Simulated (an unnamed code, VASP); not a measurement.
# B49H50CN50 (BN(111) slab, H on both faces) in two plane-wave programs, part 2 of 2

Wanted: the spread between two codes on one cell, functional and k mesh. Of the first pair: The structure shown is the start of the unnamed-code relaxation below; VASP solves that cell, so the two are compared at the walk's first step.

VASP 6.6.1 and the unnamed code.

So far: Set-up; the unnamed code: relaxation, LDA.

### Step 3. VASP: single point, LDA, start cell, pair 1

Level of this step: LDA; plane waves and PAW (B, N, C, H) (VASP).

The same cell, functional (in two slightly different forms), mesh and smearing now go to VASP, with its own data sets.

Lines of VASP's logs that name or quote its potential files are left out.

File INCAR:

```
SYSTEM = B49H50CN50
PREC = Accurate
ENCUT = 520
EDIFF = 1E-06
NELM = 120
ISMEAR = -1
SIGMA = 0.025
LREAL = Auto
ALGO = Normal
GGA = PW92
NBANDS = 330
LORBIT = 11
LWAVE = .FALSE.
LCHARG = .FALSE.
ISIF = 2
LASPH = .TRUE.
GGA_COMPAT = .FALSE.
```

File POSCAR:

```
B49H50CN50
1.0
   12.7844900000      0.0000000000      0.0000000000
    6.3922500000     11.0716900000      0.0000000000
    0.0000000000      0.0000000000     16.8196200000
B N C H
49 50 1 50
Direct
    0.1331885345      0.1337013591      0.4503728384
    0.0665420087      0.0670177724      0.5715586916
[... 2 atom lines left out ...]
    0.1331886607      0.5336854627      0.4503728384
[... 1 atom line left out ...]
    0.1331975938      0.7336910625      0.4503490566
    0.0665251819      0.6670436040      0.5715586916
[... 1 atom line left out ...]
    0.0665398410      0.8670221077      0.5715527461
[... 10 atom lines left out ...]
    0.5331966694      0.1337013591      0.4503609475
[... 7 atom lines left out ...]
    0.5331911957      0.9336966624      0.4503490566
[... 1 atom line left out ...]
    0.7332013418      0.1336923270      0.4503490566
    0.6665424780      0.0670177724      0.5715527461
[... 4 atom lines left out ...]
    0.7332013690      0.7337000946      0.4503609475
[... 1 atom line left out ...]
    0.7332036902      0.9336876303      0.4503490566
    0.6665312783      0.8670401718      0.5715527461
[... 1 atom line left out ...]
    0.8665426344      0.0670177724      0.5715527461
[... 2 atom lines left out ...]
    0.9331880764      0.5337035267      0.4503728384
[... 1 atom line left out ...]
    0.9331982195      0.7336910625      0.4503609475
    0.8665258076      0.6670436040      0.5715586916
    0.9332116686      0.9336876303      0.4503490566
    0.9998670730      0.0003612818      0.4186004202
[... 4 atom lines left out ...]
    0.1332043047      0.5336854627      0.5390074211
    0.9998637943      0.6003600173      0.4186182565
    0.1331975938      0.7336910625      0.5389895848
    0.9998739374      0.8003475531      0.4186004202
    0.1332110428      0.9336876303      0.5390014757
[... 11 atom lines left out ...]
    0.5331966694      0.1337013591      0.5390014757
[... 7 atom lines left out ...]
    0.5331911957      0.9336966624      0.5389895848
    0.5998622441      0.0003703138      0.4186004202
    0.7332013418      0.1336923270      0.5389895848
[... 5 atom lines left out ...]
    0.7331935471      0.7337000946      0.5390014757
[... 1 atom line left out ...]
    0.7331991741      0.9336966624      0.5389895848
    0.7998714326      0.0003522497      0.4185885293
    0.9332014983      0.1336923270      0.5390014757
[... 3 atom lines left out ...]
    0.9331880764      0.5337035267      0.5390074211
[... 1 atom line left out ...]
    0.9332015255      0.7337000946      0.5390014757
    0.7998692649      0.8003565851      0.4186004202
    0.9332038466      0.9336876303      0.5389895848
    0.8665281288      0.8670311398      0.5715527461
[... 7 atom lines left out ...]
    0.0665396157      0.6670616681      0.6432725591
    0.9998784534      0.8003385210      0.3570473055
    0.0665398410      0.8670221077      0.6432606682
[... 21 atom lines left out ...]
    0.6665503000      0.0670177724      0.6432606682
[... 7 atom lines left out ...]
    0.6665267622      0.8670492039      0.6432606682
    0.7998870766      0.0003522497      0.3570413600
    0.8665282006      0.0669997083      0.6432606682
[... 5 atom lines left out ...]
    0.8665089536      0.6670616681      0.6432725591
    0.7998704750      0.8003385210      0.3570473055
    0.8665236127      0.8670401718      0.6432606682
```

File KPOINTS:

```
Automatic mesh
0
Gamma
1 1 1
0 0 0
```

PAW data sets: B, N, C and H (LDA family, release 64).

Run with:

```
export OMP_NUM_THREADS=3
mpirun -np 1 vasp_gam
```

Numbers of over 12 decimals in the logs are rounded to 6 here.

The program printed:

```text
[banner, memory and clock lines left out]
running    1 mpi-ranks, on    1 nodes
[...]
Offloading initialized ...    1 GPUs detected
[...]
|                                                                             |
|               ----> ADVICE to this user running VASP <----                  |
|                                                                             |
|     You enforced a specific xc type in the INCAR file but a different       |
|     [... a line on the potential file left out ...]
|     I HOPE YOU KNOW WHAT YOU ARE DOING!                                     |
|                                                                             |

 LDA part: xc-table for (Slater(with rela. corr.)+PW92), standard interpolation
 POSCAR, INCAR and KPOINTS ok, starting setup
[...]
entering main loop
       N       E                     dE             d eps       ncg     rms          rms(c)
DAV:   1     0.464758680921E+04    0.46476E+04   -0.21763E+05   676   0.121E+03
DAV:   2    -0.540140249986E+03   -0.51877E+04   -0.49006E+04   936   0.307E+02
DAV:   3    -0.120054868952E+04   -0.66041E+03   -0.65533E+03   848   0.122E+02
DAV:   4    -0.122277554087E+04   -0.22227E+02   -0.22152E+02   840   0.233E+01
[...]
DAV:  24    -0.112667124402E+04   -0.78857E-05   -0.29945E-07   544   0.786E-04    0.713E-04
DAV:  25    -0.112667125015E+04   -0.61307E-05   -0.27078E-07   528   0.604E-04    0.309E-04
DAV:  26    -0.112667125108E+04   -0.93643E-06   -0.40405E-08   576   0.268E-04
   1 F= -.11266713E+04 E0= -.11266539E+04  d E =-.346574E-01
```

Parts of OUTCAR (step 3):

```text
  FREE ENERGIE OF THE ION-ELECTRON SYSTEM (eV)
  ---------------------------------------------------
  free  energy   TOTEN  =     -1126.6712510835 eV

  energy  without entropy=    -1126.6365937245  energy(sigma->0) =    -1126.65392240
```

This run has no spin polarisation. Its electron count is odd, so without a moment it is a metal by construction.

### Step 4. Differences

Known differences besides the potentials themselves: the two LDA forms differ slightly; the cutoff is 420 eV in the unnamed code and 520 eV in VASP (PREC = Accurate, projectors in real space); VASP's log shows a relativistic correction to its local exchange, the unnamed code's none. Total energies have different zeros and are not compared.

Forces on 10 of the 150 atoms, those with the largest forces and the largest differences (eV/Å; atoms numbered as in POSCAR):

```csv
atom,"unnamed code x, y, z","VASP x, y, z"
B39,"0.056, -0.030, -1.210","0.053, -0.027, -1.213"
B47,"0.001, 0.066, -1.208","0.003, 0.062, -1.212"
B49,"-0.059, -0.033, -1.208","-0.058, -0.031, -1.211"
N89,"1.846, -1.069, 1.092","1.832, -1.059, 1.099"
N97,"-0.002, 2.133, 1.092","-0.004, 2.115, 1.098"
N99,"-1.845, -1.066, 1.093","-1.831, -1.055, 1.101"
H103,"-0.008, 0.001, -0.014","-0.008, 0.001, -0.067"
H105,"-0.005, 0.005, -0.014","-0.005, 0.005, -0.068"
H145,"-0.002, 0.002, -0.013","-0.003, 0.003, -0.067"
H150,"0.000, 0.000, -2.566","0.000, 0.000, -2.549"
```

The forces differ by 14 meV/Å r.m.s., which is 4.9 % of the r.m.s. force of 0.295 eV/Å (both taken over all components). Where the cell holds vacuum, a pressure given here is an average over it and none of the material.

### Step 5. The unnamed code: relaxation, LDA

This run makes the geometry at which the two programs are then compared.

The structure compared here is the end of the unnamed-code relaxation.

This is the run of step 2 again, met here at its other cell.

### Step 6. VASP: single point, LDA, relaxed atoms in a fixed cell, pair 2

The same cell, functional (in two slightly different forms), mesh and smearing now go to VASP, with its own data sets.

INCAR is that of step 3.

File POSCAR:

```
B49H50CN50
1.0
   12.7844900000      0.0000000000      0.0000000000
    6.3922500000     11.0716900000      0.0000000000
    0.0000000000      0.0000000000     16.8196200000
B N C H
49 50 1 50
Direct
    0.1331800000      0.1336800000      0.4514100000
    0.0662200000      0.0667200000      0.5724600000
[... 2 atom lines left out ...]
    0.1333300000      0.5338100000      0.4505800000
[... 1 atom line left out ...]
    0.1339900000      0.7333000000      0.4491500000
    0.0672700000      0.6680800000      0.5711700000
[... 1 atom line left out ...]
    0.0672700000      0.8652400000      0.5711700000
[... 10 atom lines left out ...]
    0.5333100000      0.1338300000      0.4505800000
[... 7 atom lines left out ...]
    0.5333100000      0.9334500000      0.4505800000
[... 1 atom line left out ...]
    0.7328000000      0.1344900000      0.4491500000
    0.6675900000      0.0677600000      0.5711700000
[... 4 atom lines left out ...]
    0.7328000000      0.7333000000      0.4491500000
[... 1 atom line left out ...]
    0.7339700000      0.9333100000      0.4471000000
    0.6675800000      0.8652400000      0.5711700000
[... 1 atom line left out ...]
    0.8647400000      0.0677600000      0.5711700000
[... 2 atom lines left out ...]
    0.9329500000      0.5338100000      0.4505800000
[... 1 atom line left out ...]
    0.9328100000      0.7344700000      0.4471000000
    0.8647400000      0.6680800000      0.5711700000
    0.9328100000      0.9333100000      0.4471000000
    0.9996400000      0.0001300000      0.4188600000
[... 4 atom lines left out ...]
    0.1319200000      0.5353700000      0.5395500000
    0.9996400000      0.6008200000      0.4188600000
    0.1329600000      0.7338100000      0.5382200000
    0.0001300000      0.8002300000      0.4163500000
    0.1319200000      0.9333000000      0.5395500000
[... 11 atom lines left out ...]
    0.5348700000      0.1324200000      0.5395500000
[... 7 atom lines left out ...]
    0.5348700000      0.9333000000      0.5395500000
    0.6003200000      0.0001300000      0.4188600000
    0.7333200000      0.1334600000      0.5382200000
[... 5 atom lines left out ...]
    0.7333200000      0.7338100000      0.5382300000
[... 1 atom line left out ...]
    0.7385700000      0.9310100000      0.5373300000
    0.7997300000      0.0006300000      0.4163500000
    0.9328000000      0.1324200000      0.5395500000
[... 3 atom lines left out ...]
    0.9328000000      0.5353700000      0.5395500000
[... 1 atom line left out ...]
    0.9305100000      0.7390700000      0.5373300000
    0.7997300000      0.8002300000      0.4163500000
    0.9305100000      0.9310100000      0.5373300000
    0.8665300000      0.8670300000      0.5650100000
[... 7 atom lines left out ...]
    0.0628300000      0.6717900000      0.6428700000
    0.0013100000      0.7996400000      0.3547200000
    0.0628300000      0.8659700000      0.6428700000
[... 21 atom lines left out ...]
    0.6712900000      0.0633200000      0.6428700000
[... 7 atom lines left out ...]
    0.6712900000      0.8659800000      0.6428700000
    0.7991400000      0.0018100000      0.3547200000
    0.8654800000      0.0633200000      0.6428700000
[... 5 atom lines left out ...]
    0.8654800000      0.6717900000      0.6428700000
    0.7991400000      0.7996300000      0.3547200000
    0.8665300000      0.8670300000      0.6306800000
```

KPOINTS is that of step 3.

The program printed:

```text
[banner, memory and clock lines left out]
running    1 mpi-ranks, on    1 nodes
[...]
Offloading initialized ...    1 GPUs detected
[...]
[... a notice as in an earlier step ...]

 LDA part: xc-table for (Slater(with rela. corr.)+PW92), standard interpolation
 POSCAR, INCAR and KPOINTS ok, starting setup
[...]
entering main loop
       N       E                     dE             d eps       ncg     rms          rms(c)
DAV:   1     0.464776279944E+04    0.46478E+04   -0.21762E+05   676   0.121E+03
DAV:   2    -0.534565528186E+03   -0.51823E+04   -0.48964E+04   920   0.307E+02
DAV:   3    -0.120062106554E+04   -0.66606E+03   -0.66091E+03   856   0.122E+02
DAV:   4    -0.122302507336E+04   -0.22404E+02   -0.22336E+02   848   0.234E+01
[...]
DAV:  25    -0.112729527511E+04   -0.62787E-05   -0.43591E-07   528   0.971E-04    0.566E-04
DAV:  26    -0.112729527628E+04   -0.11729E-05   -0.81416E-08   568   0.502E-04    0.352E-04
DAV:  27    -0.112729527692E+04   -0.64178E-06   -0.65436E-08   528   0.279E-04
   1 F= -.11272953E+04 E0= -.11272779E+04  d E =-.346574E-01
```

OUTCAR, selected parts (step 6):

```text
  FREE ENERGIE OF THE ION-ELECTRON SYSTEM (eV)
  ---------------------------------------------------
  free  energy   TOTEN  =     -1127.2952769227 eV

  energy  without entropy=    -1127.2606195637  energy(sigma->0) =    -1127.27794824
```

### Step 7. Comparison

The largest component of a force difference here is 56 meV/Å. Where the cell holds vacuum, a pressure given here is an average over it and none of the material.

### Step 8. Outcome

```yaml
r_m_s_force_difference_single_point_lda_start_cell_pair_1: 4.9 % of the r.m.s. force
r_m_s_force_difference_single_point_lda_relaxed_atoms_in_a_fixed_cell_pair_2: 16 meV/Å
```

What this shows: The r.m.s. force difference is 4.9 % of the r.m.s. force (single point, LDA, start cell, pair 1), beyond the 3 % picked in this series as the mark of a large difference. What causes the difference of the single point, LDA, start cell, pair 1 pair stays open here. What causes the difference of the single point, LDA, relaxed atoms in a fixed cell, pair 2 pair stays open here. Such differences can come from data sets, numerical settings and the points named under the comparisons, not from the functional's error against experiment.

[Lines on the potential files, build, host, timing and source positions are cut from VASP's logs without a mark.]

[Logs are printed without paths, hosts, clocks, repeated set-up lines and the standing remarks that a program may print on its own settings, such as how far it seeks lower states.]

[Hosts, paths, dates, database ids (printed as entryN), source tags and the programs' standing remarks are cut or masked in the printed files.]

[VASP runs that did not converge can be left out without a line of their own.]
